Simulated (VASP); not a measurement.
These are LDA (Ceperley-Alder, Perdew-Zunger), VASP's LDA PAW potentials (set 64) (plane waves; VASP) values and carry that method's errors.

VASP input:

INCAR:
```
ALGO = Normal
EDIFF = 1E-6
ENCUT = 300
ISIF = 2
ISMEAR = -1
ISPIN = 2
LASPH = .TRUE.
LCHARG = .FALSE.
LMAXMIX = 4
LORBIT = 11
LREAL = .FALSE.
LWAVE = .FALSE.
NELM = 100
PREC = Accurate
SIGMA = 0.1
SYSTEM = BeCo
```

### KPOINTS
```
Automatic mesh
0
Gamma
9 9 9
0 0 0
```

File POSCAR:
```
BeCo
1
    2.5717500000     0.0000000000     0.0000000000
    0.0000000000     2.5717500000     0.0000000000
    0.0000000000     0.0000000000     2.5717500000
Be Co
1 1
Direct
  0.0000000000   0.0000000000   0.0000000000
  0.5000000000   0.5000000000   0.5000000000
```

POTCAR, in this order: Be Co (LDA.64 set). Program: vasp_std. The INCAR's line for the spin-polarised start is left out here.

At this cut-off the stress carries a Pulay error, which pulls relaxed volumes low. The run has a spin-polarised start.

**Question.** Estimate the energy per atom (σ→0), cell moment, pressure, band gap (on the k-mesh).

**Answer.** 
```
Item                                                        Result
------------------------  ----------------------------------------
energy per atom (σ→0)                               -6.530 eV/atom
cell moment                                                0.09 μB
band gap (on the k-mesh)  none (metal, semimetal or under 0.01 eV)
pressure                                                 -8.08 GPa
```

### OSZICAR
```
...
DAV:  14    -0.130944623876E+02   -0.18940E-04   -0.29229E-05  1949   0.620E-02    0.399E-02
DAV:  15    -0.130944838242E+02   -0.21437E-04   -0.74558E-05  1873   0.107E-01    0.282E-02
DAV:  16    -0.130944986779E+02   -0.14854E-04   -0.84088E-05  1900   0.110E-01    0.158E-02
DAV:  17    -0.130945069321E+02   -0.82543E-05   -0.61437E-05  1894   0.949E-02    0.978E-03
DAV:  18    -0.130945118560E+02   -0.49239E-05   -0.12579E-04  1867   0.137E-01    0.749E-03
DAV:  19    -0.130945129760E+02   -0.11199E-05   -0.34561E-06  1264   0.195E-02    0.282E-03
DAV:  20    -0.130945132638E+02   -0.28786E-06   -0.99794E-06  1313   0.378E-02
   1 F= -.13094513E+02 E0= -.13059218E+02  d E =-.705905E-01  mag=     0.0942
```

The structure comes from a computed database's BeCo entry (Pm-3m); how it stands against other phases isn't given here. The cell was not relaxed at this level. So small a moment in a metal is sensitive to the 0.1 eV Fermi smearing, the k-mesh and the SCF threshold, so it doesn't settle whether the ground state is magnetic. The run is one of a series of settings (GGA removed, POTCAR Be Co (LDA.64 set) against the base run), some of them coarse on purpose.
